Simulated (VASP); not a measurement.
# Ho3N (P6/mmm) in VASP: single point with PBE

Aim: the single point of Ho3N with PBE.

All numbers are computed with VASP 6.6.1; they aren't measurements. Logs are shortened: lines on timing, memory, paths and dates and some standing lists are left out, and cuts for length are marked.

### 1 The cell of the first run

It takes space group P6/mmm (No. 191, hexagonal). The conventional cell has a = 6.519 Å, b = 6.519 Å, c = 6.433 Å, α = 90.00°, β = 90.00°, γ = 120.00°. Ho (site symmetry 2mm) has 6 Ho at 3.13 to 3.30 Å and 4 N at 3.43 to 3.95 Å within 4.1 Å. N (site symmetry 6mm) has 1 N at 1.17 Å within 1.6 Å.

The cell was generated, and may not be a known phase.

### 2 Single point, PBE

INCAR reads:

```
ALGO = Normal ; EDIFF = 1E-6
ENCUT = 600 ; GGA = PE
GGA_COMPAT = False ; ISIF = 2
ISMEAR = 0 ; LASPH = True
LCHARG = True ; LELF = True
LMAXMIX = 6 ; LREAL = False
LVHAR = True ; LWAVE = False
NBANDS = 42 ; NELM = 200
PREC = Accurate ; SIGMA = 0.2
```

KPOINTS reads:

```
k-points
0
Gamma
  4 4 2
```

POSCAR reads:

```
Ho3N
1.0
    6.5185276372      0.0000000000      0.0000000000
   -3.2592638186      5.6452105291      0.0000000000
    0.0000000000      0.0000000000      6.4325386289
Ho N
6 2
Direct
    0.4999979673      0.5000020327      0.2564064895
    0.4999979673      0.9999959345      0.2564064895
    0.0000040655      0.5000020327      0.2564064895
    0.5000020327      0.4999979673      0.7435935105
    0.9999959345      0.4999979673      0.7435935105
    0.5000020327      0.0000040655      0.7435935105
    0.0000000000      0.0000000000      0.9093024960
    0.0000000000      0.0000000000      0.0906975040
```

Potentials or basis: VASP PAW PBE potentials, release 64 (Ho_3, N), 4f in core.

Launch:

```sh
> cat potpaw_PBE.64/Ho_3/POTCAR potpaw_PBE.64/N/POTCAR > POTCAR
> mpirun -np 1 vasp_std > vasp.out
```

OUTCAR:

```text
EDIFF = 1E-6
   ENCUT = 600
   GGA = PE
   ISIF = 2
   ISMEAR = 0
   LASPH = True
   LREAL = False
   NELM = 200
   PREC = Accurate

 ion  position               nearest neighbor table
   1  0.500  0.500  0.256-   4 3.13   3 3.26   2 3.26   3 3.26   2 3.26   4 3.30
   2  0.500  1.000  0.256-   6 3.13   3 3.26   1 3.26   1 3.26   3 3.26   6 3.30
   3  0.000  0.500  0.256-   5 3.13   1 3.26   2 3.26   1 3.26   2 3.26   5 3.30
   4  0.500  0.500  0.744-   1 3.13   5 3.26   6 3.26   5 3.26   6 3.26   1 3.30
   5  1.000  0.500  0.744-   3 3.13   4 3.26   6 3.26   4 3.26   6 3.26   3 3.30
   6  0.500  0.000  0.744-   2 3.13   4 3.26   5 3.26   4 3.26   5 3.26   2 3.30
   7  0.000  0.000  0.909-   8 1.17
   8  0.000  0.000  0.091-   7 1.17

  LATTYP: Found a hexagonal cell.
 ALAT       =     6.5185276372
 C/A-ratio  =     0.9868085229

  Lattice vectors:

 A1 = (   6.5185276372,   0.0000000000,   0.0000000000)
 A2 = (  -3.2592638186,   5.6452105291,   0.0000000000)
 A3 = (   0.0000000000,   0.0000000000,   6.4325386289)

Analysis of symmetry for initial positions (statically):
=====================================================================
 Subroutine PRICEL returns:
 Original cell was already a primitive cell.

 Routine SETGRP: Setting up the symmetry group for a
 hexagonal supercell.

 Subroutine GETGRP returns: Found 24 space group operations
 (whereof 24 operations were pure point group operations)
 out of a pool of 24 trial point group operations.

The static configuration has the point symmetry D_6h.

Analysis of symmetry for dynamics (positions and initial velocities):
=====================================================================
 Subroutine PRICEL returns:
 Original cell was already a primitive cell.

 Routine SETGRP: Setting up the symmetry group for a
 hexagonal supercell.

 Subroutine GETGRP returns: Found 24 space group operations
 (whereof 24 operations were pure point group operations)
 out of a pool of 24 trial point group operations.

The dynamic configuration has the point symmetry D_6h.

 Subroutine INISYM returns: Found 24 space group operations
 (whereof 24 operations are pure point group operations),
 and found     1 'primitive' translations

----------------------------------------------------------------------------------------

                                     Primitive cell

  volume of cell :     236.7075

  direct lattice vectors                    reciprocal lattice vectors
     6.518527637  0.000000000  0.000000000     0.153408876  0.088570656  0.000000000
    -3.259263819  5.645210529  0.000000000     0.000000000  0.177141312  0.000000000
     0.000000000  0.000000000  6.432538629     0.000000000  0.000000000  0.155459618

  length of vectors
     6.518527637  6.518527637  6.432538629     0.177141312  0.177141312  0.155459618

  position of ions in fractional coordinates (direct lattice)
     0.499997967  0.500002033  0.256406490
     0.499997967  0.999995934  0.256406490
     0.000004066  0.500002033  0.256406490
     0.500002033  0.499997967  0.743593510
     0.999995934  0.499997967  0.743593510
     0.500002033  0.000004066  0.743593510
     0.000000000  0.000000000  0.909302496
     0.000000000  0.000000000  0.090697504

  ion indices of the primitive-cell ions
   primitive index   ion index
                 1           1
                 2           2
                 3           3
                 4           4
                 5           5
                 6           6
                 7           7
                 8           8

----------------------------------------------------------------------------------------

 KPOINTS: k-points

Automatic generation of k-mesh.
 Grid dimensions read from file:
 generate k-points for:    4    4    2

 Generating k-lattice:

  Cartesian coordinates                     Fractional coordinates (reciprocal lattice)
     0.038352219  0.022142664  0.000000000     0.250000000 -0.000000000  0.000000000
     0.000000000  0.044285328  0.000000000     0.000000000  0.250000000  0.000000000
     0.000000000  0.000000000  0.077729809     0.000000000  0.000000000  0.500000000

  Length of vectors
     0.044285328  0.044285328  0.077729809

  Shift w.r.t. Gamma in fractional coordinates (k-lattice)
     0.000000000  0.000000000  0.000000000

 Subroutine IBZKPT returns following result:
 ===========================================

 Found      8 irreducible k-points:

 Following reciprocal coordinates:
            Coordinates               Weight
  0.000000  0.000000  0.000000      1.000000
  0.250000  0.000000  0.000000      6.000000
  0.500000  0.000000  0.000000      3.000000
  0.250000  0.250000  0.000000      6.000000
  0.000000  0.000000  0.500000      1.000000
  0.250000  0.000000  0.500000      6.000000
  0.500000  0.000000  0.500000      3.000000
  0.250000  0.250000  0.500000      6.000000
   k-points           NKPTS =      8   k-points in BZ     NKDIM =      8   number of bands    NBANDS=     42
   number of dos      NEDOS =    301   number of ions     NIONS =      8
   total plane-waves  NPLWV = 157464
   dimension x,y,z NGX =    54 NGY =   54 NGZ =   54
   dimension x,y,z NGXF=   108 NGYF=  108 NGZF=  108
   ions per type =               6   2
   NGX,Y,Z   is equivalent  to a cutoff of  13.77, 13.77, 13.96 a.u.
   NGXF,Y,Z  is equivalent  to a cutoff of  27.54, 27.54, 27.91 a.u.
 SYSTEM =  unknown system
   PREC   = accura    normal or accurate (medium, high low for compatibility)
   ISTART =      0    job   : 0-new  1-cont  2-samecut
   ICHARG =      2    charge: 1-file 2-atom 10-const
   ISPIN  =      1    spin polarized calculation?
   LNONCOLLINEAR =      F non collinear calculations
   LSORBIT =      F    spin-orbit coupling
   LASPH  =      T    aspherical Exc in radial PAW
   ENCUT  =  600.0 eV  44.10 Ry    6.64 a.u.  13.02 13.02 12.85*2*pi/ulx,y,z
   NELM   =    200;   NELMIN=  2; NELMDL= -5     # of ELM steps
   EDIFF  = 0.1E-05   stopping-criterion for ELM
   LREAL  =      F    real-space projection
   EDIFFG = 0.1E-04   stopping-criterion for IOM
   NSW    =      0    number of steps for IOM
   IBRION =     -1    ionic relax: 0-MD 1-quasi-New 2-CG
   NFREE  =      0    steps in history (QN), initial steepest desc. (CG)
   ISIF   =      2    stress and relaxation
   ISYM   =      2    0-nonsym 1-usesym 2-fastsym
   POTIM  = 0.5000    time-step for ionic-motion
   TEBEG  =    0.0;   TEEND  =   0.0 temperature during run
   PSTRESS=    0.0 pullay stress
   NELECT =      64.0000    total number of electrons
   NUPDOWN=      -1.0000    fix difference up-down
   EMIN   =  10.00;   EMAX   =-10.00  energy-range for DOS
   EFERMI =   0.00;   METHOD = LEGACY
   ISMEAR =     0;   SIGMA  =   0.20  broadening in eV -4-tet -1-fermi 0-gaus
   EFERMI_NEDOS =   21; number of points for ismear=-14 and -15
   IALGO  =     38    algorithm
   IMIX   =      4    mixing-type and parameters
     AMIX     =   0.40;   BMIX     =  1.00
     AMIX_MAG =   1.60;   BMIX_MAG =  1.00
  volume/ion in A,a.u.               =      29.59       199.67
  Fermi-wavevector in a.u.,A,eV,Ry     =   1.058597  2.000459 15.247074  1.120628
  Thomas-Fermi vector in A             =   2.193912
   LORBIT       =      0    0 simple, 1 ext, 2 COOP (PROOUT), +10 PAW based schemes
   GGA     = PE    functional components
   LHFCALC =     F    Hartree Fock is set to
   AEXX    =    0.0000 exact exchange contribution
   IVDW    =     0    specifies the selected vdW correction
   LEPSILON=     F    determine dielectric tensor
   LRPA    =     F    only Hartree local field effects (RPA)
 non-spin polarized calculation
 Gauss-broadening in eV      SIGMA  =   0.20
  energy-cutoff  :      600.00
  volume of cell :      236.71
 maximum number of plane-waves:      7912
 NGX is ok and might be reduce to    54
   NGX = 27   NGY = 27   NGZ = 25

 number of electron      64.0000000 magnetization

 Free energy of the ion-electron system (eV)
  ---------------------------------------------------
  ext. energy  EPLUGINS =         0.00000000
  ---------------------------------------------------
  free energy    TOTEN  =       -37.13696684 eV

  energy without entropy =      -36.90644612  energy(sigma->0) =      -37.02170648

 E-fermi :   2.4385     XC(G=0):  -9.1852

 val. band max:        2.4281829217   @ k =   0.5000   0.0000   0.0000
 cond. band min:       2.5050486284   @ k =   0.0000   0.0000   0.0000
 fundamental gap:      0.0768657067
 Fermi energy:         2.4384794931

 k-point     1 :       0.0000    0.0000    0.0000
  band No.  band energies     occupation
      1     -22.3991      2.00000
      2     -22.3400      2.00000
      3     -22.2840      2.00000
      4     -22.2272      2.00000
      5     -22.2272      2.00000
      6     -22.2007      2.00000
[... 34 lines left out ...]
     41       3.5492      0.00000
     42       5.1039      0.00000

 k-point     2 :       0.2500    0.0000    0.0000
  band No.  band energies     occupation
      1     -22.3223      2.00000
      2     -22.3172      2.00000
      3     -22.2186      2.00000
      4     -22.2068      2.00000
      5     -22.2008      2.00000
      6     -22.1992      2.00000
[... 34 lines left out ...]
     41       4.1580      0.00000
     42       4.3523      0.00000

 k-point     3 :       0.5000    0.0000    0.0000
  band No.  band energies     occupation
      1     -22.2931      2.00000
      2     -22.2740      2.00000
      3     -22.2477      2.00000
      4     -22.2009      2.00000
      5     -22.1680      2.00000
      6     -22.0377      2.00000
[... 177 lines left out ...]
      4     -21.9997      2.00000
      5     -21.9915      2.00000
      6     -21.9845      2.00000
[... 34 lines left out ...]
     41       4.1159      0.00000
     42       4.2529      0.00000

 k-point     8 :       0.2500    0.2500    0.5000
  band No.  band energies     occupation
      1     -22.1593      2.00000
      2     -22.1431      2.00000
      3     -22.1366      2.00000
      4     -22.1265      2.00000
      5     -21.9997      2.00000
      6     -21.9748      2.00000
[... 34 lines left out ...]
     41       4.0296      0.00000
     42       4.1022      0.00000

------------------------ aborting loop because EDIFF is reached ----------------------------------------

  FORCE on cell =-STRESS in cart. coord.  units (eV):
  Direction    XX          YY          ZZ          XY          YZ          ZX
  --------------------------------------------------------------------------------------
  -------------------------------------------------------------------------------------
  Total        0.3073936      0.3073936      1.0587973     -0.0000000     -0.0000000      0.0000000
  in kB        2.0806230      2.0806230      7.1665698     -0.0000000     -0.0000000      0.0000000
  external PRESSURE =       3.7759386 kB  Pullay stress =       0.0000000 kB

 VOLUME and BASIS-vectors are now :
 -----------------------------------------------------------------------------
  energy-cutoff  :      600.00
  volume of cell :      236.71
      direct lattice vectors                 reciprocal lattice vectors
     6.518527637  0.000000000  0.000000000     0.153408876  0.088570656  0.000000000
    -3.259263819  5.645210529  0.000000000     0.000000000  0.177141312  0.000000000
     0.000000000  0.000000000  6.432538629     0.000000000  0.000000000  0.155459618

 POSITION                                       TOTAL-FORCE (eV/Angst)
 -----------------------------------------------------------------------------------
      1.62961      2.82262      1.64934        -0.000000     -0.000000      0.002354
      0.00000      5.64519      1.64934         0.000000     -0.000000      0.002354
     -1.62961      2.82262      1.64934         0.000000     -0.000000      0.002354
      1.62965      2.82259      4.78319         0.000000      0.000000     -0.002354
      4.88888      2.82259      4.78319        -0.000000      0.000000     -0.002354
      3.25926      0.00002      4.78319         0.000000      0.000000     -0.002354
      0.00000      0.00000      5.84912         0.000000     -0.000000     -0.698144
      0.00000      0.00000      0.58342         0.000000      0.000000      0.698144
 -----------------------------------------------------------------------------------
    total drift:                               -0.000000      0.000000     -0.000000

  FREE ENERGIE OF THE ION-ELECTRON SYSTEM (eV)
  ---------------------------------------------------
  free  energy   TOTEN  =       -37.1369668410 eV

  energy  without entropy=      -36.9064461209  energy(sigma->0) =      -37.02170648
```

It took 1.7 min on 1 thread of AMD EPYC 9R45 (Zen 5), shared host; peak memory 0.38 GiB.

Results:

* Free energy: -37.1370 eV
* Pressure: 0.4 GPa
* Largest force: 0.698 eV/Å
* Band gap on the k mesh: zero (bands 32 and 33 overlap by 0.37 eV)

Forces in eV/Å, atoms in the order of the input:
```
Ho   0.000  0.000  0.002
Ho   0.000  0.000  0.002
Ho   0.000  0.000  0.002
Ho   0.000  0.000 -0.002
Ho   0.000  0.000 -0.002
Ho   0.000  0.000 -0.002
N    0.000  0.000 -0.698
N    0.000  0.000  0.698
```

Levels at points of the mesh, in eV from the Fermi level:
```csv
k point,band 28,band 29,band 30,band 31,band 32,band 33,band 34,band 35,band 36,band 37
"(0.00, 0.00, 0.00)",-1.59,-1.00,-0.65,-0.65,-0.15,0.07,0.07,0.18,0.18,0.72
"(0.50, 0.00, 0.00)",-1.10,-0.84,-0.66,-0.33,-0.01,0.16,0.24,0.25,0.44,0.76
"(0.00, 0.00, 0.50)",-0.61,-0.61,-0.60,-0.60,-0.57,-0.12,0.14,0.14,0.74,0.77
"(0.50, 0.00, 0.50)",-0.54,-0.53,-0.40,0.08,0.16,0.32,0.42,0.81,0.88,1.00
```

Caveat: the k points lie up to 0.49 Å⁻¹ apart; the standard files for N, O and F lose accuracy on very short bonds; spin-orbit coupling is left out, which moves the levels of the heavy elements; the 4f electrons are frozen in the core, so they carry no moment and show no levels; the run has no spin polarisation.

The gap in the log of VASP goes by the Fermi energy; the results here count the filled bands.